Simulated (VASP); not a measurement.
Method: r2SCAN+rVV10, VASP's PBE PAW potentials (set 64) (plane waves; VASP 6.6.1).

A VASP calculation is set up with these files.

### INCAR
```
SYSTEM = Sn
PREC = Accurate
ENCUT = 520
EDIFF = 1E-7
NELM = 100
ALGO = Normal
LREAL = .FALSE.
LASPH = .TRUE.
ISMEAR = 1
SIGMA = 0.1
METAGGA = R2SCAN
LUSE_VDW = .TRUE.
BPARAM = 11.95
CPARAM = 0.0093
LMIXTAU = .TRUE.
LMAXMIX = 4
LWAVE = .FALSE.
LCHARG = .FALSE.
ISIF = 2
```

POSCAR:
```
Sn
1
    0.0000000000     3.3306565742     3.3306565742
    3.3306565742     0.0000000000     3.3306565742
    3.3306565742     3.3306565742     0.0000000000
Sn
2
Direct
  0.0000000000   1.0000000000   0.0000000000
  0.2500000000   0.2500000000   0.2500000000
```

KPOINTS:
```
Automatic
0
G
  10 10 10
0 0 0
```

POTCAR, in this order: Sn_d (PBE.64 set). Program: vasp_std.

The resulting files:

**OSZICAR**
```
       N       E                     dE             d eps       ncg     rms          rms(c)
DAV:   1     0.165729070148E+03    0.16573E+03   -0.15221E+04  1696   0.220E+03
DAV:   2    -0.325918284897E+02   -0.19832E+03   -0.19577E+03  1700   0.442E+02
DAV:   3    -0.522153532744E+02   -0.19624E+02   -0.19506E+02  1906   0.149E+02
DAV:   4    -0.528647783928E+02   -0.64943E+00   -0.64739E+00  1874   0.296E+01
DAV:   5    -0.528932430239E+02   -0.28465E-01   -0.28463E-01  2362   0.572E+00    0.448E+00
DAV:   6    -0.488364875472E+02    0.40568E+01   -0.14158E+00  1832   0.220E+01    0.216E+00
DAV:   7    -0.481319471906E+02    0.70454E+00   -0.50479E-01  1762   0.857E+00    0.835E-01
DAV:   8    -0.487198669005E+02   -0.58792E+00   -0.38911E-01  1704   0.581E+00    0.423E-01
DAV:   9    -0.486373837729E+02    0.82483E-01   -0.22557E-02  1752   0.140E+00    0.283E-01
DAV:  10    -0.486358738792E+02    0.15099E-02   -0.12887E-03  1770   0.353E-01    0.267E-01
DAV:  11    -0.486380545792E+02   -0.21807E-02   -0.58765E-04  1988   0.330E-01    0.178E-01
DAV:  12    -0.486492936057E+02   -0.11239E-01   -0.58294E-03  1692   0.605E-01    0.432E-02
DAV:  13    -0.486500606799E+02   -0.76707E-03   -0.24854E-04  1884   0.164E-01    0.366E-02
DAV:  14    -0.486504370265E+02   -0.37635E-03   -0.12667E-04  1694   0.136E-01    0.114E-02
DAV:  15    -0.486503644359E+02    0.72591E-04   -0.17263E-04  1696   0.110E-01    0.107E-02
DAV:  16    -0.486505099618E+02   -0.14553E-03   -0.46708E-05  1692   0.625E-02    0.288E-03
DAV:  17    -0.486505335358E+02   -0.23574E-04   -0.13717E-05  1704   0.411E-02    0.360E-03
DAV:  18    -0.486505346546E+02   -0.11188E-05   -0.68949E-07  1382   0.115E-02    0.217E-03
DAV:  19    -0.486505343997E+02    0.25489E-06   -0.25473E-07  1328   0.775E-03    0.983E-04
DAV:  20    -0.486505347304E+02   -0.33071E-06   -0.22217E-07  1318   0.447E-03    0.460E-04
DAV:  21    -0.486505346942E+02    0.36199E-07   -0.89881E-09   868   0.127E-03
   1 F= -.48650535E+02 E0= -.48650635E+02  d E =0.300156E-03
```

OUTCAR:
```
------------------------ aborting loop because EDIFF is reached ----------------------------------------
  FORCE on cell =-STRESS in cart. coord.  units (eV):
  Direction    XX          YY          ZZ          XY          YZ          ZX
  --------------------------------------------------------------------------------------
  Total       -1.0532157     -1.0532157     -1.0532157     -0.0000000     -0.0000000      0.0000000
  in kB      -22.8353852    -22.8353852    -22.8353852     -0.0000000     -0.0000000      0.0000000
  external PRESSURE =     -22.8353852 kB  Pullay stress =       0.0000000 kB
  volume of cell :       73.90
      direct lattice vectors                 reciprocal lattice vectors
     0.000000000  3.330656574  3.330656574    -0.150120551  0.150120551  0.150120551
     3.330656574  0.000000000  3.330656574     0.150120551 -0.150120551  0.150120551
     3.330656574  3.330656574  0.000000000     0.150120551  0.150120551 -0.150120551
 POSITION                                       TOTAL-FORCE (eV/Angst)
 -----------------------------------------------------------------------------------
      0.00000      0.00000      0.00000         0.000000      0.000000      0.000000
      1.66533      1.66533      1.66533        -0.000000     -0.000000     -0.000000
 -----------------------------------------------------------------------------------
    total drift:                                0.000000      0.000000      0.000000
  FREE ENERGIE OF THE ION-ELECTRON SYSTEM (eV)
  ---------------------------------------------------
  free  energy   TOTEN  =       -48.6505346942 eV

  energy  without entropy=      -48.6508348502  energy(sigma->0) =      -48.65063475
```
(Selected blocks of OUTCAR.)

File OUTCAR:
```
 val. band max:        4.5822221194   @ k =   0.1000   0.0000   0.0000

 cond. band min:       4.7094862528   @ k =   0.5000   0.0000   0.0000


 Fermi energy:         4.6841843015

 k-point     1 :       0.0000    0.0000    0.0000
  band No.  band energies     occupation
      1     -17.4918      2.00000
      2     -17.4918      2.00000
      3     -17.4918      2.00000
      4     -17.4353      2.00000
      5     -17.4353      2.00000
      6     -17.1726      2.00000
      7     -17.1725      2.00000
      8     -17.1725      2.00000
      9     -17.1618      2.00000
     10     -17.1618      2.00000
     11      -5.8583      2.00000
     12       3.8377      2.00000
     13       4.7643      0.01931
     14       4.7643      0.01921
     15       4.7643      0.01921
     16       6.9584      0.00000
     17       6.9585      0.00000
     18       6.9585      0.00000

 k-point     2 :       0.1000    0.0000    0.0000
  band No.  band energies     occupation
      1     -17.4981      2.00000
      2     -17.4981      2.00000
      3     -17.4897      2.00000
      4     -17.4266      2.00000
      5     -17.4266      2.00000
      6     -17.1856      2.00000
      7     -17.1856      2.00000
      8     -17.1752      2.00000
      9     -17.1502      2.00000
     10     -17.1502      2.00000
     11      -5.7637      2.00000
     12       2.7926      2.00000
     13       4.5822      2.05412
     14       4.5822      2.05409
     15       5.2152     -0.00000
     16       7.1976      0.00000
     17       7.1977      0.00000
     18       7.3554      0.00000

 k-point     3 :       0.2000    0.0000    0.0000
  band No.  band energies     occupation
      1     -17.5090      2.00000
      2     -17.5090      2.00000
      3     -17.4840      2.00000
      4     -17.4096      2.00000
      5     -17.4096      2.00000
      6     -17.2014      2.00000
      7     -17.2014      2.00000
      8     -17.1820      2.00000
      9     -17.1381      2.00000
...
```

Unless said otherwise, spin-orbit coupling is left out, though it shifts the bands of the heavy elements here.

The compound is Sn in the diamond structure, grey tin, stable below 13 °C. This cell is one point of a volume scan, at 1.06 of the reference volume. The band edges printed in OUTCAR don't enclose a real gap: they sort levels by occupation, while at Γ the highest valence band and the lowest conduction band touch (levels 13 to 15, at 4.7643 eV), so the cell is gapless here.
